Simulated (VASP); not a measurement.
# 1T-HfTe2 monolayer and its bilayer, part 3 of 5

What are the lattice, gap and band positions of 1T-HfTe2 monolayer, and what does a second sheet change?

VASP 6.6.1, plane waves and PAW; the level of theory is named at each step.

So far. Step 3 (A second relaxation): The start already met the threshold, so nothing moved. Step 4 (Potential and states of the slab): The vacuum level lies 4.91 eV above the Fermi level at the upper face; both faces agree, as the slab has next to no dipole.

## 5. The slab in a field, field -0.1

Level of this step: optB86b-vdW; plane waves and PAW (Hf, Te) (VASP).

A field across the slab, with the atoms held, gives the electronic response: the dipole changes linearly with the field, and the energy has a linear term from the slab's own dipole and a quadratic one from its polarisability.

The input, INCAR:

```
SYSTEM = HfTe2
PREC = Normal
ENCUT = 350
EDIFF = 1E-06
NELM = 120
ISMEAR = 0
SIGMA = 0.03
LREAL = .FALSE.
ALGO = Fast
GGA = MK
AGGAC = 0
LUSE_VDW = .TRUE.
PARAM1 = 0.1234
PARAM2 = 1
LASPH = .TRUE.
NBANDS = 14
LORBIT = 11
LWAVE = .FALSE.
LCHARG = .FALSE.
KPAR = 4
IDIPOL = 3
LDIPOL = .TRUE.
DIPOL = 0.5 0.5 0.5
EFIELD = -0.1
```

The input, POSCAR:

```
HfTe2
1.0
    3.9286844740      0.0000000000      0.0000000000
   -1.9643422370      3.4023405580      0.0000000000
    0.0000000000      0.0000000000     22.0000000000
Hf Te
1 2
Direct
    0.0000000000      0.0000000000      0.5000000000
    0.3333333333      0.6666666667      0.4193408018
    0.6666666667      0.3333333333      0.5806591982
```

The input, KPOINTS:

```
Automatic mesh
0
Gamma
9 9 1
0 0 0
```

The projector-augmented-wave data sets are Hf and Te (PBE family, release 64).

Started as:

```console
$ mpirun -np 4 vasp_std
```

The program printed:

```text
[... set-up lines as in an earlier step ...]
 entering main loop
       N       E                     dE             d eps       ncg     rms          rms(c)
DAV:   1     0.837925409572E+02    0.83793E+02   -0.36739E+03   336   0.573E+02
DAV:   2    -0.450585084966E+01   -0.88298E+02   -0.81640E+02   586   0.111E+02
DAV:   3    -0.136872432195E+02   -0.91814E+01   -0.90552E+01   468   0.440E+01
DAV:   4    -0.139859429959E+02   -0.29870E+00   -0.29739E+00   454   0.964E+00
[...]
RMM:  18    -0.129649303706E+02   -0.21923E-04   -0.91355E-06   389   0.110E-02    0.160E-03
RMM:  19    -0.129649381648E+02   -0.77943E-05   -0.13282E-06   335   0.515E-03    0.185E-03
RMM:  20    -0.129649385236E+02   -0.35875E-06   -0.34501E-07   275   0.285E-03
   1 F= -.12964939E+02 E0= -.12964367E+02  d E =-.114268E-02
```

Elapsed: 1.9 min, on 4 MPI ranks of Intel Xeon Platinum 8488C (Sapphire Rapids), shared host; peak memory 1.6 GiB; 6.8 min of CPU time.

From OUTCAR (step 5):

```text
  Total       -0.0049223     -0.0049223     -0.0731658      0.0000000     -0.0000000     -0.0000000
  in kB       -0.0268184     -0.0268184     -0.3986308      0.0000000     -0.0000000     -0.0000000
  external PRESSURE =      -0.1507558 kB  Pullay stress =       0.0000000 kB

 POSITION                                       TOTAL-FORCE (eV/Angst)
 -----------------------------------------------------------------------------------
      0.00000      0.00000     11.00000        -0.000000     -0.000000      0.022623
     -0.00000      2.26823      9.22550         0.000000      0.000000      0.002053
      1.96434      1.13411     12.77450        -0.000000     -0.000000     -0.024676
 -----------------------------------------------------------------------------------
    total drift:                               -0.000000     -0.000000      0.000015

  FREE ENERGIE OF THE ION-ELECTRON SYSTEM (eV)
  ---------------------------------------------------
  free  energy   TOTEN  =       -12.9649385236 eV

  energy  without entropy=      -12.9637958397  energy(sigma->0) =      -12.96436718

[... 2 parts as in an earlier step ...]

[... 1 further part left out ...]
[key lines of the parts left out:]
E-fermi :  -1.7236
```

This step gave:

| Item | Value |
| --- | --- |
| electronic cycles | 20 |
| Fermi energy | -1.724 eV |
| dipole moment | 0, 0, -0.04508 e·Å |

VASP counts the dipole in electrons times Å, so a positive number points the physical dipole along −c. A positive EFIELD is likewise a physical field along −c.

Energy at zero smearing: -12.96437 eV.

## 6. The slab in a field, field 0.1

INCAR: that of step 5 with these lines changed.

```diff
@@ -23,2 +23,2 @@
 DIPOL = 0.5 0.5 0.5
-EFIELD = -0.1
+EFIELD = 0.1
```

POSCAR is that of step 5.

KPOINTS is that of step 5.

Started as:

```console
$ mpirun -np 4 vasp_std
```

The program printed:

```text
[... set-up lines as in an earlier step ...]
 entering main loop
       N       E                     dE             d eps       ncg     rms          rms(c)
DAV:   1     0.837617765447E+02    0.83762E+02   -0.36732E+03   336   0.573E+02
DAV:   2    -0.462179056937E+01   -0.88384E+02   -0.82016E+02   586   0.111E+02
DAV:   3    -0.136907746264E+02   -0.90690E+01   -0.89454E+01   480   0.435E+01
DAV:   4    -0.139851115224E+02   -0.29434E+00   -0.29302E+00   444   0.963E+00
[...]
RMM:  17    -0.129649101445E+02   -0.22422E-04   -0.27524E-05   408   0.230E-02    0.273E-03
RMM:  18    -0.129649146223E+02   -0.44778E-05   -0.38492E-06   371   0.782E-03    0.291E-03
RMM:  19    -0.129649150486E+02   -0.42624E-06   -0.69284E-07   293   0.399E-03
   1 F= -.12964915E+02 E0= -.12964344E+02  d E =-.114268E-02
```

Wall time 1.7 min (4 MPI ranks); peak memory 1.6 GiB.

From OUTCAR (step 6):

```text
  Total       -0.0047461     -0.0047461     -0.0739116      0.0000000     -0.0000000      0.0000000
  in kB       -0.0258583     -0.0258583     -0.4026944      0.0000000     -0.0000000      0.0000000
  external PRESSURE =      -0.1514703 kB  Pullay stress =       0.0000000 kB

 POSITION                                       TOTAL-FORCE (eV/Angst)
 -----------------------------------------------------------------------------------
      0.00000      0.00000     11.00000        -0.000000      0.000000     -0.022578
     -0.00000      2.26823      9.22550         0.000000     -0.000000      0.024538
      1.96434      1.13411     12.77450        -0.000000     -0.000000     -0.001960
 -----------------------------------------------------------------------------------
    total drift:                               -0.000000      0.000001      0.000006

  FREE ENERGIE OF THE ION-ELECTRON SYSTEM (eV)
  ---------------------------------------------------
  free  energy   TOTEN  =       -12.9649150486 eV

  energy  without entropy=      -12.9637723647  energy(sigma->0) =      -12.96434371

[... 2 parts as in an earlier step ...]

[... 1 further part left out ...]
[key lines of the parts left out:]
E-fermi :  -1.7241
```

This step gave:

```yaml
electronic_cycles: 19
dipole_moment: 0, 0, 0.04504 e·Å
```

Energy at zero smearing: -12.96434 eV.

## 7. With spin-orbit coupling

This step: optB86b-vdW, spin-orbit coupling; plane waves and PAW (Hf, Te) (VASP 6.6.1).

For heavy elements spin-orbit coupling shifts the highest filled levels.

INCAR: that of step 6 with these lines changed.

```diff
@@ -15,4 +15,8 @@
 LASPH = .TRUE.
-NBANDS = 14
-LORBIT = 11
+LNONCOLLINEAR = .TRUE.
+MAGMOM = 0 0 0 0 0 0 0 0 0
+NBANDS = 28
+GGA_COMPAT = .FALSE.
+LSORBIT = .TRUE.
+LMAXMIX = 4
 LWAVE = .FALSE.
@@ -23,2 +27 @@
 DIPOL = 0.5 0.5 0.5
-EFIELD = 0.1
```

POSCAR is that of step 6.

KPOINTS is that of step 6.

The input, KPOINTS_OPT:

```
Line mode
14
Line-mode
Reciprocal
  0.00000000   0.00000000   0.00000000 GAMMA
  0.50000000   0.00000000   0.00000000 M

  0.50000000   0.00000000   0.00000000 M
  0.33333333   0.33333333   0.00000000 K

  0.33333333   0.33333333   0.00000000 K
  0.00000000   0.00000000   0.00000000 GAMMA
```

Started as:

```console
$ mpirun -np 4 vasp_ncl
```

The program printed:

```text
[... set-up lines as in an earlier step ...]
 entering main loop
       N       E                     dE             d eps       ncg     rms          rms(c)
DAV:   1     0.838983669656E+02    0.83898E+02   -0.36570E+03   672   0.575E+02
DAV:   2    -0.299945611834E+01   -0.86898E+02   -0.81275E+02  1044   0.121E+02
DAV:   3    -0.137868267976E+02   -0.10787E+02   -0.10650E+02   912   0.470E+01
DAV:   4    -0.142460788685E+02   -0.45925E+00   -0.45672E+00  1004   0.114E+01
[...]
RMM:  20    -0.132635921743E+02   -0.78560E-05   -0.25247E-06   803   0.528E-03    0.131E-03
RMM:  21    -0.132635932605E+02   -0.10862E-05   -0.41456E-07   621   0.274E-03    0.953E-04
RMM:  22    -0.132635938228E+02   -0.56228E-06   -0.20267E-07   601   0.231E-03
   1 F= -.13263594E+02 E0= -.13263007E+02  d E =-.117297E-02  mag=     0.0000     0.0000    -0.0000
 Start KPOINTS_OPT (optional k-point list driver)
k-point batch [1-12\42]
       N       E                     dE             ncg
DAV:   1    -0.118603275404E+03   -0.17109E+04      672
DAV:   2    -0.102707250571E+04   -0.90847E+03     1012
DAV:   3    -0.116316351194E+04   -0.13609E+03      948
DAV:   4    -0.117014618905E+04   -0.69827E+01     1084
DAV:   5    -0.117025473041E+04   -0.10854E+00     1020
DAV:   6    -0.117025793818E+04   -0.32078E-02     1088
DAV:   7    -0.117025802294E+04   -0.84760E-04     1032
DAV:   8    -0.117025802639E+04   -0.34479E-05      952
DAV:   9    -0.117025802652E+04   -0.13044E-06      716
[...]
k-point batch [37-42\42]
       N       E                     dE             ncg
DAV:   1     0.174752523682E+04   -0.30219E+03      336
DAV:   2     0.133178927856E+04   -0.41574E+03      520
DAV:   3     0.126106120965E+04   -0.70728E+02      472
DAV:   4     0.125748320795E+04   -0.35780E+01      520
DAV:   5     0.125738762390E+04   -0.95584E-01      520
DAV:   6     0.125738455476E+04   -0.30691E-02      564
DAV:   7     0.125738445668E+04   -0.98078E-04      528
DAV:   8     0.125738445119E+04   -0.54980E-05      524
DAV:   9     0.125738445083E+04   -0.35237E-06      376
```

Elapsed: 5.5 min, on 4 MPI ranks; peak memory 2.7 GiB.

Parts of OUTCAR (step 7):

```text
  Total       -0.0256067     -0.0256067     -0.0443644     -0.0000000      0.0000000      0.0000000
  in kB       -0.1395137     -0.1395137     -0.2417118     -0.0000000      0.0000000      0.0000000
  external PRESSURE =      -0.1735798 kB  Pullay stress =       0.0000000 kB

 POSITION                                       TOTAL-FORCE (eV/Angst)
 -----------------------------------------------------------------------------------
      0.00000      0.00000     11.00000        -0.000000      0.000000      0.000000
     -0.00000      2.26823      9.22550         0.000000     -0.000000      0.006324
      1.96434      1.13411     12.77450        -0.000000      0.000000     -0.006324
 -----------------------------------------------------------------------------------
    total drift:                                0.000000      0.000000     -0.000000

  FREE ENERGIE OF THE ION-ELECTRON SYSTEM (eV)
  ---------------------------------------------------
  free  energy   TOTEN  =       -13.2635938228 eV

  energy  without entropy=      -13.2624208538  energy(sigma->0) =      -13.26300734

[... 1 part as in an earlier step ...]

[... 2 further parts left out ...]
[key lines of the parts left out:]
E-fermi :  -1.6913
```

Numbers from this step:

| Quantity | Value |
| --- | --- |
| electronic cycles | 22 |
| free energy (TOTEN) | -13.26 eV |
| energy at zero smearing | -13.26 eV |
| Fermi energy | -1.691 eV |
| dipole moment | 0, 0, 0 e·Å |

## 8. The ladder

Times are for 4 MPI ranks of Intel Xeon Platinum 8488C (Sapphire Rapids), shared host. The series side by side:

```csv
no.,run,electronic cycles,bands,free energy (TOTEN) (eV),pressure (GPa),time,memory (GiB)
1,work function of the clean slab,21,16,-12.96,-0.01545,59 s,0.92
2,field series,20,14,-12.96,-0.01508,1.9 min,1.6
3,field series,19,14,-12.96,-0.01515,1.7 min,1.6
4,with spin orbit coupling,22,28,-13.26,-0.01736,5.5 min,2.7
```

## 9. A rigid stacking

This step: optB86b-vdW; plane waves and PAW (Hf, Te) (VASP 6.6.1).

System of this step: bilayer of 1T-HfTe2 monolayer. The cell holds 6 atoms: 2 Hf and 4 Te. Its edges and angles: a = 3.929 Å, b = 3.929 Å, c = 27.198 Å, α = 90.0°, β = 90.0°, γ = 120.0°. upper sheet same orientation, shifted by (0.00, 0.00). Vacuum lies along c.

Two rigid sheets are set at a typed distance in several high-symmetry stackings, to find where to start. The upper sheet is shifted or turned in the plane and never flipped over.

The input, INCAR:

```
SYSTEM = HfTe2
PREC = Normal
ENCUT = 350
EDIFF = 1E-05
NELM = 120
ISMEAR = 0
SIGMA = 0.03
LREAL = .FALSE.
ALGO = Fast
GGA = MK
AGGAC = 0
LUSE_VDW = .TRUE.
PARAM1 = 0.1234
PARAM2 = 1
LASPH = .TRUE.
NBANDS = 22
LORBIT = 11
LWAVE = .FALSE.
LCHARG = .FALSE.
KPAR = 4
IDIPOL = 3
LDIPOL = .TRUE.
DIPOL = 0.5 0.5 0.5
```

The input, POSCAR:

```
HfTe2
1.0
    3.9286844740      0.0000000000      0.0000000000
   -1.9643422370      3.4023405580      0.0000000000
    0.0000000000      0.0000000000     27.1980094416
Hf Te
2 4
Direct
    0.0000000000      0.0000000000      0.3777667000
    0.0000000000      0.0000000000      0.6222333000
    0.3333333300      0.6666666700      0.3125228700
    0.6666666700      0.3333333300      0.4430105400
    0.3333333300      0.6666666700      0.5569894600
    0.6666666700      0.3333333300      0.6874771300
```

KPOINTS is that of step 7.

Started as:

```console
$ mpirun -np 4 vasp_std
```

The program printed:

```text
[banner, memory and clock lines left out]
running    4 mpi-ranks, on    1 nodes
 distrk:  each k-point on    1 cores,    4 groups
 distr:  one band on    1 cores,    1 groups

 POSCAR found type information on POSCAR HfTe
 POSCAR found :  2 types and       6 ions
 [... a notice as in an earlier step ...]

 [... a notice as in an earlier step ...]

 LDA part: xc-table for (Slater+PW92), standard interpolation
 POSCAR, INCAR and KPOINTS ok, starting setup
 FFT: planning ... GRIDC
 FFT: planning ... GRID_SOFT
 FFT: planning ... GRID
 WAVECAR not read
 entering main loop
       N       E                     dE             d eps       ncg     rms          rms(c)
DAV:   1     0.166080796394E+03    0.16608E+03   -0.82244E+03   528   0.780E+02
DAV:   2    -0.107084625961E+02   -0.17679E+03   -0.17141E+03   814   0.154E+02
DAV:   3    -0.274615950778E+02   -0.16753E+02   -0.16573E+02   674   0.546E+01
DAV:   4    -0.282138416035E+02   -0.75225E+00   -0.74903E+00   818   0.129E+01
DAV:   5    -0.282335082497E+02   -0.19667E-01   -0.19654E-01   792   0.220E+00    0.155E+01
RMM:   6    -0.264006947340E+02    0.18328E+01   -0.47770E+00   587   0.732E+00    0.842E+00
RMM:   7    -0.262869404651E+02    0.11375E+00   -0.29036E+00   599   0.642E+00    0.167E+00
RMM:   8    -0.262625667694E+02    0.24374E-01   -0.38116E-01   649   0.256E+00    0.123E+00
RMM:   9    -0.262831331386E+02   -0.20566E-01   -0.22295E-01   608   0.154E+00    0.554E-01
RMM:  10    -0.262599330331E+02    0.23200E-01   -0.88438E-02   616   0.114E+00    0.208E-01
RMM:  11    -0.262631771117E+02   -0.32441E-02   -0.36687E-02   826   0.602E-01    0.262E-01
RMM:  12    -0.262617777019E+02    0.13994E-02   -0.28100E-03   635   0.203E-01    0.116E-01
RMM:  13    -0.262611803537E+02    0.59735E-03   -0.29156E-03   668   0.166E-01    0.356E-02
RMM:  14    -0.262609900903E+02    0.19026E-03   -0.65032E-04   757   0.877E-02    0.517E-02
RMM:  15    -0.262608679983E+02    0.12209E-03   -0.11054E-04   614   0.398E-02    0.414E-02
RMM:  16    -0.262607914779E+02    0.76520E-04   -0.15163E-04   631   0.420E-02    0.812E-03
RMM:  17    -0.262608211838E+02   -0.29706E-04   -0.18048E-04   679   0.457E-02    0.258E-02
RMM:  18    -0.262608277465E+02   -0.65627E-05   -0.16554E-05   424   0.192E-02
   1 F= -.26260828E+02 E0= -.26260198E+02  d E =-.125929E-02
```

Wall time 1.9 min (4 MPI ranks); peak memory 1.8 GiB.

From OUTCAR (step 9):

```text
   k-points           NKPTS =     12   k-points in BZ     NKDIM =     12   number of bands    NBANDS=     22

   ENCUT  =  350.0 eV  25.72 Ry    5.07 a.u.   5.99  5.99 41.49*2*pi/ulx,y,z

   NELECT =      32.0000    total number of electrons

 dipolmoment           0.000000      0.000000     -0.000000 electrons x Angstroem

 E-fermi :   0.1714

 k-point     1 :       0.0000    0.0000    0.0000
  band No.  band energies     occupation
    ...
      8      -1.8176      2.00000
      9      -1.7737      2.00000
     10      -1.7737      2.00000
     11      -1.7696      2.00000
     12      -0.4689      2.00000
     13       0.5431      0.00000
     14       0.5431      0.00000
     15       0.6934      0.00000
     16       0.6934      0.00000
     17       1.1054      0.00000
    ...

Total vdW correction in eV:      7.0499670

  Total       -0.1275348     -0.1275348      0.1000403      0.0000000     -0.0000000      0.0000000
  in kB       -0.5620528     -0.5620528      0.4408830      0.0000000     -0.0000000      0.0000000
  external PRESSURE =      -0.2277409 kB  Pullay stress =       0.0000000 kB

 POSITION                                       TOTAL-FORCE (eV/Angst)
 -----------------------------------------------------------------------------------
      0.00000      0.00000     10.27450        -0.000000     -0.000000      0.037268
      0.00000      0.00000     16.92351        -0.000000      0.000000     -0.037268
     -0.00000      2.26823      8.50000         0.000000     -0.000000     -0.018835
      1.96434      1.13411     12.04900         0.000000      0.000000     -0.056280
     -0.00000      2.26823     15.14900        -0.000000      0.000000      0.056280
      1.96434      1.13411     18.69801        -0.000000      0.000000      0.018835
 -----------------------------------------------------------------------------------
    total drift:                               -0.000000      0.000000     -0.000000

  FREE ENERGIE OF THE ION-ELECTRON SYSTEM (eV)
  ---------------------------------------------------
  free  energy   TOTEN  =       -26.2608277465 eV

  energy  without entropy=      -26.2595684542  energy(sigma->0) =      -26.26019810

Total vdW correction in eV:      7.0502159

 vacuum level on the upper side and lower side of the slab         4.611         4.611

[... 1 part as in an earlier step ...]

[... 14 further parts left out ...]
```

This step gave:

```yaml
electronic_cycles: 18
electrons: 32
free_energy_toten: -26.26 eV
energy_at_zero_smearing: -26.26 eV
fermi_energy: 0.1714 eV
```

Force by atom:

```csv
atom,x (eV/Å),y (eV/Å),z (eV/Å),size
Hf1,0.0000,0.0000,0.0373,0.0373
Hf2,0.0000,0.0000,-0.0373,0.0373
Te3,0.0000,0.0000,-0.0188,0.0188
Te4,0.0000,0.0000,-0.0563,0.0563
Te5,0.0000,0.0000,0.0563,0.0563
Te6,0.0000,0.0000,0.0188,0.0188
```

Energy at zero smearing: -26.26020 eV.

## 10. A rigid stacking

INCAR is that of step 9.

The input, POSCAR:

```
HfTe2
1.0
    3.9286844740      0.0000000000      0.0000000000
   -1.9643422370      3.4023405580      0.0000000000
    0.0000000000      0.0000000000     27.1980094416
Hf Te
2 4
Direct
    0.0000000000      0.0000000000      0.3777667000
    0.3333333300      0.6666666700      0.6222333000
    0.3333333300      0.6666666700      0.3125228700
    0.6666666700      0.3333333300      0.4430105400
    0.6666666700      0.3333333300      0.5569894600
    0.0000000000      1.0000000000      0.6874771300
```

KPOINTS is that of step 9.

Started as:

```console
$ mpirun -np 4 vasp_std
```

The program printed:

```text
[... set-up lines as in an earlier step ...]
 entering main loop
       N       E                     dE             d eps       ncg     rms          rms(c)
DAV:   1     0.166766115994E+03    0.16677E+03   -0.82392E+03   528   0.780E+02
DAV:   2    -0.939638458204E+01   -0.17616E+03   -0.17024E+03   780   0.154E+02
DAV:   3    -0.269233349833E+02   -0.17527E+02   -0.17320E+02   662   0.559E+01
DAV:   4    -0.277508028126E+02   -0.82747E+00   -0.82005E+00   858   0.135E+01
[...]
RMM:  23    -0.258280263775E+02   -0.12117E-04   -0.23895E-05   423   0.149E-02    0.129E-02
RMM:  24    -0.258280429090E+02   -0.16531E-04   -0.79909E-06   325   0.903E-03    0.106E-02
RMM:  25    -0.258280473364E+02   -0.44274E-05   -0.32180E-06   330   0.813E-03
   1 F= -.25828047E+02 E0= -.25827415E+02  d E =-.126434E-02
```

Wall time 2.7 min (4 MPI ranks); peak memory 1.8 GiB.

OUTCAR, selected parts (step 10):

```text
  Total       -0.3329302     -0.3329302      3.6808333      0.0000000      0.0000000      0.0000000
  in kB       -1.4672420     -1.4672420     16.2216371      0.0000000      0.0000000      0.0000000
  external PRESSURE =       4.4290511 kB  Pullay stress =       0.0000000 kB

 POSITION                                       TOTAL-FORCE (eV/Angst)
 -----------------------------------------------------------------------------------
      0.00000      0.00000     10.27450        -0.000000      0.000000      0.082232
     -0.00000      2.26823     16.92351        -0.000000     -0.000000     -0.082232
     -0.00000      2.26823      8.50000        -0.000000     -0.000000     -0.068804
      1.96434      1.13411     12.04900        -0.000000      0.000000     -1.148438
      1.96434      1.13411     15.14900         0.000000     -0.000000      1.148438
      0.00000      0.00000     18.69801         0.000000      0.000000      0.068804
 -----------------------------------------------------------------------------------
    total drift:                               -0.000007      0.000004     -0.000002

  FREE ENERGIE OF THE ION-ELECTRON SYSTEM (eV)
  ---------------------------------------------------
  free  energy   TOTEN  =       -25.8280473364 eV

  energy  without entropy=      -25.8267829952  energy(sigma->0) =      -25.82741517

[... 2 parts as in an earlier step ...]

[... 1 further part left out ...]
[key lines of the parts left out:]
E-fermi :   0.1380
```

Energy at zero smearing: -25.82742 eV.

(Part 3 of 5 ends here.)

[Lines on the potential files, build, host, timing and source positions are cut from VASP's logs without a mark.]

[Logs are printed without paths, hosts, clocks, repeated set-up lines and the standing remarks that a program may print on its own settings, such as how far it seeks lower states.]

[Hosts, paths, dates, database ids (printed as entryN), source tags and the programs' standing remarks are cut or masked in the printed files.]

[Runs that stopped without an error message from VASP are left out.]

[In band tables of VASP the shares of atoms and orbitals are scaled to a sum of 1 inside the atoms' spheres.]
